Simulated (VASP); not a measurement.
The cell holds one InSb (zinc blende) (110) slab, with vacuum along c, ions free to move until forces fall under 0.03 eV/Å, no reconstruction beyond this cell, dipole correction on. Ionisation potential and electron affinity count from the cell's own band edges, surface states included.

Here is the system:

```
CELL_PARAMETERS angstrom
      6.63386     0.00000     0.00000
      0.00000     4.69085     0.00000
      0.00000     0.00000    24.73786
ATOMIC_POSITIONS crystal
  In 0.94989 0.00000 0.61819
  In 0.52856 0.50000 0.55374
  In 0.02856 0.00000 0.44626
  In 0.44989 0.50000 0.38181
  Sb 0.27659 0.00000 0.54353
  Sb 0.74496 0.50000 0.65470
  Sb 0.24496 0.00000 0.34530
  Sb 0.77659 0.50000 0.45647
```

Calculation: PBE GGA, VASP's PBE PAW potentials (set 64) (plane waves; VASP). Run with 400 eV cut-off, 3×4×1 Γ-centred mesh, Gaussian smearing of 0.050 eV, potentials In_d Sb.

Unless said otherwise, spin-orbit coupling is left out, though it shifts the bands of the heavy elements here.

```yaml
surface_energy: 0.37 J/m²
ionisation_potential: 4.55 eV
electron_affinity: 3.85 eV
band gap (on the k-mesh): 0.70 eV
```

The cell is a thin slab with vacuum, built from InSb (zinc blende): (110) face.
